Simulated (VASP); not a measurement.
# Si (relaxed from the layer:black-P structure): computed properties

All values below come from r2SCAN meta-GGA, VASP's PBE PAW potentials (set 64) (plane waves; VASP).

```json
{
  "space_group": "Pmna (53) in the starting structure; higher after relaxation, within small noise in the positions",
  "cell": "a = 3.4728 Å, b = 3.5911 Å, c = 21.0104 Å, α = β = γ = 90.00°",
  "band gap (over mesh and band path)": "none (metal, semimetal or under 0.01 eV)"
}
```

```yaml
crystal:
  lattice:
    - [3.47278, 0.00000, 0.00000]
    - [0.00000, 3.59105, 0.00000]
    - [0.00000, 0.00000, 21.01043]
  atoms:
    - { symbol: Si, position: [0.49991, 0.00000, 0.55717] }
    - { symbol: Si, position: [0.00009, 0.50000, 0.55717] }
    - { symbol: Si, position: [0.50009, 0.00000, 0.44283] }
    - { symbol: Si, position: [0.99991, 0.50000, 0.44283] }
```

The cell holds vacuum, so volume and density refer to the whole cell. The cell holds a wide vacuum, so values per volume refer to the whole cell.

The cell is a hypothetical sheet with vacuum, built from a generated structure. In the relaxation it lost the puckered black-phosphorus form: it is now two flat, nearly square layers of Si with atoms directly above each other and, but for small noise in the positions, a C-centred cell. The missing gap belongs to this structure.
